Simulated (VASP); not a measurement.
```yaml
crystal:
  lattice:
    - [3.02598, 0.00000, 0.00000]
    - [0.00000, 3.06858, 0.00000]
    - [0.00000, 0.00000, 3.07455]
  atoms:
    - { symbol: Ti, position: [0.00000, 0.00000, 0.00000] }
    - { symbol: Co, position: [0.52402, 0.50000, 0.50000] }
```

These are PBE GGA, VASP's PBE PAW potentials (set 64) (plane waves; VASP 6.6.1) values and carry that method's errors. Settings: 400 eV cut-off, 11×11×11 Γ-centred mesh, first-order Methfessel-Paxton smearing of 0.10 eV, potentials Ti_sv Co.

Problem. Give the force on each atom (eV/Å).

Solution. 
```tsv
atom	Fx	Fy	Fz
Ti1	0.205	0.000	0.000
Co2	-0.205	0.000	0.000
```

Problem. Give the stress tensor in GPa (positive for a compressed cell).

Solution. 
```
-13.25    0.00    0.00
  0.00  -13.12    0.00
  0.00    0.00  -13.24
```
The pressure is its mean diagonal, -13.20 GPa.

The compound is TiCo in the CsCl type structure. The cell was not relaxed at this level, atoms are displaced from their ideal sites. The run is not spin-polarised, so no magnetic state was tried. The electron count is odd and the run is not spin-polarised, which forces a metal.
